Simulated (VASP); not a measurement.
OSZICAR of a VASP run on Na:

### OSZICAR
```
       N       E                     dE             d eps       ncg     rms           ort
SDA:   1    -0.172466132848E+00   -0.17247E+00    0.00000E+00     8   0.101E-01   0.000E+00
CGA:   2    -0.174427290978E+00   -0.19612E-02   -0.19613E-02     8   0.499E-02   0.151E-04
CGA:   3    -0.175226202540E+00   -0.79891E-03   -0.79965E-03     8   0.117E-02   0.229E-04
CGA:   4    -0.175456467160E+00   -0.23026E-03   -0.23027E-03     8   0.360E-03   0.973E-05
CGA:   5    -0.175556196141E+00   -0.99729E-04   -0.10003E-03     8   0.105E-03  -0.358E-05
CGA:   6    -0.175579145370E+00   -0.22949E-04   -0.22901E-04     8   0.234E-04   0.269E-05
CGA:   7    -0.175585839894E+00   -0.66945E-05   -0.66204E-05     8   0.110E-04   0.105E-05
CGA:   8    -0.175588982908E+00   -0.31430E-05   -0.31316E-05     8   0.366E-05   0.184E-06
CGA:   9    -0.175589912747E+00   -0.92984E-06   -0.93318E-06     8   0.770E-06  -0.107E-06
   1 F= -.17558991E+00 E0= -.17558991E+00  d E =-.706741E-24  mag=     1.0000
```

**Question.** Which electronic solver shows in the log?

**Answer.** It is steepest descent (the opening step of the all-band solvers) and then all-band conjugate gradients (ALGO = All or Conjugate). The INCAR had ALGO = All.

**Question.** How was spin treated?

**Answer.** Collinear spin (ISPIN = 2): the summary line carries one mag value, 1.00 μB in the cell.

**Question.** Can the final energy be trusted as converged?

**Answer.** The calculation finished and met its thresholds. It stopped with EDIFF = 1E-6, NELM = 200 (RPBE GGA, plane waves, VASP's PBE PAW potentials (set 64)).

The cell is a free atom in a box. The total moment is imposed (NUPDOWN) at 1 μB, which is right for sodium's ground state with its one unpaired 3s electron.
